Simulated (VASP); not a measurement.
Level: r2SCAN meta-GGA, VASP's PBE PAW potentials (set 64) (plane waves; VASP).

A VASP calculation is set up with these files.

File POSCAR:
```
TlBr
1
    4.0739373070     0.0000000000     0.0000000000
    0.0000000000     4.0739373070     0.0000000000
    0.0000000000     0.0000000000     4.0739373070
Tl Br
1 1
Direct
  0.0000000000   0.0000000000   0.0000000000
  0.5000000000   0.5000000000   0.5000000000
```

**KPOINTS**
```
K-points
0
Gamma
  7 7 7
```

INCAR:
```
ALGO = Normal
EDIFF = 1E-7
ENCUT = 520
ISIF = 2
ISMEAR = 0
LASPH = .TRUE.
LCHARG = .FALSE.
LMAXMIX = 4
LMIXTAU = .TRUE.
LREAL = .FALSE.
LWAVE = .FALSE.
METAGGA = R2SCAN
NELM = 100
PREC = Accurate
SIGMA = 0.05
SYSTEM = TlBr
```

POTCAR, in this order: Tl_d Br (PBE.64 set). Program: vasp_std.

### Question
What will the output report for the number of irreducible k-points (NKPTS), largest plane-wave count, number of space-group operations, FFT grid (NGX, NGY, NGZ)?

### Answer

- number of irreducible k-points (NKPTS) = 20
- largest plane-wave count = 1841
- number of space-group operations = 48
- FFT grid (NGX, NGY, NGZ) = 30 × 30 × 30

The compound is TlBr in the CsCl type structure. This cell is one point of a volume scan, at 1.06 of the reference volume.
